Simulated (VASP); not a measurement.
```xyz
1
Lattice="-2.5100 2.5100 2.5100 2.5100 -2.5100 2.5100 2.5100 2.5100 -2.5100" Properties=species:S:1:pos:R:3 pbc="T T T"
Ba     0.0000     0.0000     0.0000
```

Computed with revTPSS meta-GGA, VASP's PBE PAW potentials (set 64) (plane waves; VASP). Settings: 520 eV cut-off, 9×9×9 Γ-centred mesh, first-order Methfessel-Paxton smearing of 0.10 eV, potentials Ba_sv.

The ions, cell shape and volume are relaxed. Predict the relaxed structure.

```xyz
1
Lattice="-2.4954 2.4954 2.4954 2.4954 -2.4954 2.4954 2.4954 2.4954 -2.4954" Properties=species:S:1:pos:R:3 pbc="T T T"
Ba     0.0000     0.0000     0.0000
```
Space group Im-3m (229), at a tolerance of 0.03 Å.

How do energy and volume change from the first to the last step?

The energy (σ→0) changes by -0.6 meV/atom and the volume by -1.7 %, in 4 ionic steps.

| step | E(σ→0) (eV) | max force (eV/Å) | pressure (GPa) | volume (Å³) |
|---|---|---|---|---|
| 1 | 20.3790 | 0.000 | -0.12 | 63.25 |
| 2 | 20.3786 | 0.000 | -0.09 | 62.82 |
| 3 | 20.3784 | 0.000 | 0.06 | 61.71 |
| 4 | 20.3784 | 0.000 | 0.00 | 62.16 |

The compound is Ba in the bcc structure. This run relaxes it. In one of the 4 ionic steps the electronic loop stopped unconverged at its limit of 100 iterations, so the energy change, below 1 meV/atom, is only rough. Symmetry was kept, so distortions that lower it aren't found.
